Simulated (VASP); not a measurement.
Method: HSE06 screened hybrid, VASP's PBE PAW potentials (set 64) (plane waves; VASP 6.6.1).

VASP ran on this input.

KPOINTS:
```
K-points
0
G
  1 1 1
0 0 0
```

INCAR:
```
SYSTEM=C35NSi36
PREC=Normal; ENCUT=400; LREAL=Auto
LASPH=.True.; ISYM=0; NELECT=287.0
EDIFF=1E-5; NELM=50; NELMIN=4
ALGO=Normal
ISMEAR=0; SIGMA=0.05
GGA=PE; LHFCALC=.True.; AEXX=0.25
HFSCREEN=0.2; PRECFOCK=Fast
ISPIN=2; MAGMOM=72*0.0139; NUPDOWN=1
ISIF=0
LWAVE=.False.; LCHARG=.False.; LORBIT=10
```

File POSCAR:
```
C35NSi36
1
    4.6409808259    -8.0384148410     0.0000000000
    4.6409808259     8.0384148410     0.0000000000
    0.0000000000     0.0000000000    10.1276834097
Si C N
36 35 1
Direct
  0.9999143563   0.9995688915   0.0005117542
  0.9994246871   0.9995345800   0.5002065372
  0.2218202842   0.1099208006   0.7512056190
  0.1109695542   0.2215943022   0.2512255812
  0.0002915737   0.3333975940   0.0005924246
  0.9998256221   0.3326501408   0.5002383596
  0.2221697421   0.4446212758   0.7512385777
  0.1111272646   0.5552966008   0.2505152302
  0.0003388782   0.6667217166   0.0003971907
  0.0005329852   0.6666266543   0.4999464914
  0.2223370316   0.7775342046   0.7509534515
  0.1109398110   0.8883405404   0.2505019513
  0.3333411352   0.9996728060   0.0005097198
  0.3328420825   0.9989043928   0.5000285495
  0.5551295857   0.1101988558   0.7512516602
  0.4441657534   0.2212803729   0.2508130247
  0.3336353352   0.3330933683   0.0003371152
  0.3299308538   0.3310612696   0.5001653315
  0.5554306517   0.4439251941   0.7537003025
  0.4439166745   0.5550777190   0.2508043561
  0.3333683255   0.6666211906   0.0004926785
  0.3328429434   0.6665175395   0.5000143457
  0.5551647244   0.7778250003   0.7511895986
  0.4442612685   0.8884587118   0.2507186291
  0.6665117945   0.9997725514   0.0006412901
  0.6668295826   0.9997849269   0.5003147524
  0.8889593994   0.1108969661   0.7508150940
  0.7777970569   0.2219811462   0.2512479123
  0.6666722855   0.3334060860   0.0003537313
  0.6682240120   0.3314078720   0.5001609157
  0.8897541382   0.4446549208   0.7511769730
  0.7781311973   0.5553720592   0.2506040988
  0.6662892982   0.6659563696   0.0002530352
  0.6678200898   0.6690373650   0.5001972266
  0.8894360177   0.7775301007   0.7511266630
  0.7772897668   0.8881017568   0.2512647329
  0.9998048087   0.9995349460   0.8131830748
  0.9997022519   0.9992869046   0.3132241114
  0.2234215614   0.1114618974   0.5622890803
  0.1117611707   0.2221589076   0.0621503133
  0.0001913129   0.3330985960   0.8132609142
  0.0001377677   0.3331352401   0.3132734046
  0.2237700577   0.4445053195   0.5623272247
  0.1112480120   0.5554850278   0.0620707251
  0.0001307296   0.6664014794   0.8133083635
  0.9999537580   0.6662496618   0.3130571338
  0.2221535783   0.7773738895   0.5621205256
  0.1111417954   0.8887312087   0.0620670769
  0.3333276608   0.9996661454   0.8134136809
  0.3330919519   0.9994888578   0.3131798073
  0.5549414848   0.1118253022   0.5623242884
  0.4446844547   0.2222021503   0.0621799567
  0.3341417926   0.3332589247   0.8112376570
  0.3347380188   0.3334830255   0.3147421759
  0.4442951303   0.5549283317   0.0621632242
  0.3334873542   0.6665016562   0.8133892609
  0.3332445341   0.6662803256   0.3131652655
  0.5548216474   0.7757468997   0.5622989831
  0.4444304502   0.8886393391   0.0622864638
  0.6667040295   0.9997938194   0.8132765783
  0.6664688906   0.9996465352   0.3133873666
  0.8886973558   0.1107148495   0.5620266763
  0.7776243226   0.2224604505   0.0621496974
  0.6663053113   0.3335446589   0.8112630904
  0.6658599145   0.3338296173   0.3146962870
  0.8878848745   0.4446848790   0.5622680840
  0.7776919302   0.5553893890   0.0619711337
  0.6659935538   0.6652322863   0.8111687126
  0.6655348403   0.6643498255   0.3147497396
  0.8874156706   0.7755493491   0.5622197818
  0.7771237948   0.8876975339   0.0621115277
  0.5554244641   0.4438369269   0.5626867077
```

POTCAR, in this order: Si C N (PBE.64 set). Program: vasp_gam. Read from the step before: WAVECAR.

The run wrote:

OSZICAR:
```
       N       E                     dE             d eps       ncg     rms          rms(c)
DAV:   1    -0.638368990131E+03   -0.63837E+03   -0.11184E+01   738   0.775E+00    0.157E+01
DAV:   2    -0.638461503519E+03   -0.92513E-01   -0.28965E-01   810   0.116E+00    0.114E+01
DAV:   3    -0.638496045111E+03   -0.34542E-01   -0.40835E-02   861   0.398E-01    0.670E+00
DAV:   4    -0.638491071181E+03    0.49739E-02   -0.10936E-02   828   0.221E-01    0.385E+00
DAV:   5    -0.638488620684E+03    0.24505E-02   -0.26170E-03   819   0.117E-01    0.219E+00
DAV:   6    -0.638487794584E+03    0.82610E-03   -0.58953E-04   819   0.582E-02    0.125E+00
DAV:   7    -0.638487523508E+03    0.27108E-03   -0.15319E-04   825   0.291E-02    0.717E-01
DAV:   8    -0.638487438604E+03    0.84904E-04   -0.42420E-05   729   0.149E-02    0.414E-01
DAV:   9    -0.638487413414E+03    0.25190E-04   -0.15666E-05   477   0.971E-03    0.239E-01
DAV:  10    -0.638487407514E+03    0.58997E-05   -0.82272E-06   450   0.692E-03
   1 F= -.63848741E+03 E0= -.63848741E+03  d E =-.556849E-07  mag=     1.0000
```

### OUTCAR
```
------------------------ aborting loop because EDIFF is reached ----------------------------------------
  volume of cell :      755.65
      direct lattice vectors                 reciprocal lattice vectors
     4.640980826 -8.038414841  0.000000000     0.107735847 -0.062201318  0.000000000
     4.640980826  8.038414841  0.000000000     0.107735847  0.062201318  0.000000000
     0.000000000  0.000000000 10.127683410     0.000000000  0.000000000  0.098739263
  FREE ENERGIE OF THE ION-ELECTRON SYSTEM (eV)
  ---------------------------------------------------
  free  energy   TOTEN  =      -638.4874075143 eV

  energy  without entropy=     -638.4874074586  energy(sigma->0) =     -638.48740749

  exchange ACFDT corr.  =         0.00000000  see jH, gK, PRB 81, 115126

 total charge

# of ion       s       p       d       tot
------------------------------------------
    1        0.702   0.971   0.000   1.674
    2        0.700   0.966   0.000   1.666
    3        0.704   0.971   0.000   1.676
    4        0.703   0.966   0.000   1.669
    5        0.702   0.972   0.000   1.674
    6        0.700   0.966   0.000   1.666
    7        0.704   0.971   0.000   1.676
    8        0.705   0.971   0.000   1.676
    9        0.703   0.973   0.000   1.676
   10        0.702   0.975   0.000   1.676
   11        0.704   0.970   0.000   1.674
   12        0.705   0.971   0.000   1.676
   13        0.702   0.973   0.000   1.675
   14        0.702   0.975   0.000   1.677
   15        0.705   0.971   0.000   1.676
   16        0.705   0.971   0.000   1.676
   17        0.701   0.970   0.000   1.671
   18        0.702   0.938   0.000   1.639
   19        0.704   0.943   0.000   1.647
   20        0.705   0.971   0.000   1.676
   21        0.703   0.973   0.000   1.676
   22        0.702   0.975   0.000   1.677
   23        0.705   0.971   0.000   1.676
   24        0.705   0.972   0.000   1.676
   25        0.702   0.971   0.000   1.673
   26        0.700   0.966   0.000   1.667
   27        0.704   0.970   0.000   1.674
   28        0.704   0.965   0.000   1.669
   29        0.702   0.969   0.000   1.671
   30        0.702   0.938   0.000   1.640
   31        0.704   0.971   0.000   1.675
   32        0.705   0.971   0.000   1.676
   33        0.702   0.969   0.000   1.671
   34        0.702   0.938   0.000   1.640
   35        0.704   0.971   0.000   1.675
   36        0.704   0.965   0.000   1.669
   37        0.826   1.716   0.000   2.542
   38        0.827   1.714   0.000   2.540
   39        0.828   1.711   0.000   2.539
   40        0.828   1.707   0.000   2.534
   41        0.826   1.716   0.000   2.542
   42        0.827   1.714   0.000   2.541
   43        0.827   1.712   0.000   2.539
   44        0.829   1.709   0.000   2.539
   45        0.827   1.717   0.000   2.544
   46        0.827   1.715   0.000   2.542
   47        0.827   1.715   0.000   2.542
   48        0.829   1.710   0.000   2.539
   49        0.827   1.717   0.000   2.544
   50        0.827   1.715   0.000   2.542
   51        0.828   1.711   0.000   2.539
   52        0.828   1.709   0.000   2.537
   53        0.826   1.717   0.000   2.543
   54        0.826   1.715   0.000   2.541
   55        0.829   1.708   0.000   2.537
   56        0.827   1.717   0.000   2.544
   57        0.827   1.715   0.000   2.542
   58        0.828   1.711   0.000   2.539
   59        0.829   1.710   0.000   2.539
   60        0.826   1.715   0.000   2.542
   61        0.827   1.713   0.000   2.540
   62        0.827   1.713   0.000   2.541
   63        0.828   1.706   0.000   2.534
   64        0.826   1.716   0.000   2.542
   65        0.826   1.714   0.000   2.540
   66        0.827   1.712   0.000   2.540
   67        0.829   1.708   0.000   2.537
   68        0.826   1.716   0.000   2.542
   69        0.827   1.713   0.000   2.540
   70        0.828   1.712   0.000   2.539
   71        0.828   1.705   0.000   2.533
   72        1.221   2.535   0.000   3.756
--------------------------------------------------
tot         55.487  97.292   0.000 152.779

 magnetization (x)

# of ion       s       p       d       tot
------------------------------------------
    1       -0.001   0.000   0.000  -0.001
    2       -0.001  -0.001   0.000  -0.002
    3       -0.001   0.001   0.000   0.000
    4       -0.001  -0.001   0.000  -0.002
    5       -0.001   0.000   0.000  -0.001
    6       -0.001  -0.001   0.000  -0.002
    7       -0.001   0.000   0.000  -0.000
    8       -0.001  -0.000   0.000  -0.001
    9       -0.001   0.000   0.000  -0.001
   10       -0.001  -0.000   0.000  -0.001
   11       -0.001   0.001   0.000  -0.000
   12       -0.001  -0.001   0.000  -0.002
   13       -0.001   0.001   0.000  -0.000
...
```
(Selected blocks of OUTCAR.)

The cell is charged, with a uniform compensating background. The supercell is sampled at Γ alone, which is coarse: total energies, pressure and levels can be off, energies of defects by several tenths of an eV.

The cell is a supercell with a defect, built from SiC (4h): N_C, charge +2. Nitrogen on a carbon site is a single donor, so +1 already empties its level. The second missing electron leaves a hole in the host's valence band, spread over the carbon atoms, and not a charge state bound to the defect. The cell's shape comes from a PBE relaxation.
